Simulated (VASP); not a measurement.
Here is the system:

```yaml
crystal:
  lattice:
    - [0.00000, 1.88244, 1.88244]
    - [1.88244, 0.00000, 1.88244]
    - [1.88244, 1.88244, 0.00000]
  atoms:
    - { symbol: Ru, position: [0.00000, 0.00000, 0.00000] }
```

Computed with PBEsol GGA, VASP's PBE PAW potentials (set 64) (plane waves; VASP). Run with 400 eV cut-off, Gaussian smearing of 0.050 eV, potentials Ru_pv.

Q: Give the energies of bands 4 to 9 at the high-symmetry points, in eV from the Fermi level.

A: 
| band | Γ | X | U | L | W |
|---|---|---|---|---|---|
| 4 | -8.08 | -6.58 | -5.63 | -6.24 | -5.07 |
| 5 | -2.66 | -6.08 | -4.69 | -2.79 | -3.55 |
| 6 | -2.66 | 1.77 | -1.52 | -2.79 | -3.55 |
| 7 | -2.66 | 2.35 | 0.17 | 0.99 | -0.51 |
| 8 | -0.12 | 2.35 | 1.55 | 1.81 | 2.35 |
| 9 | -0.12 | 3.67 | 9.10 | 1.81 | 10.38 |

It has no gap at this level: it comes out as a metal or semimetal.

The structure comes from a measured Ru entry (Fm-3m) of the Crystallography Open Database, whose conditions weren't checked. It was relaxed first, which changed the volume by -5 %.
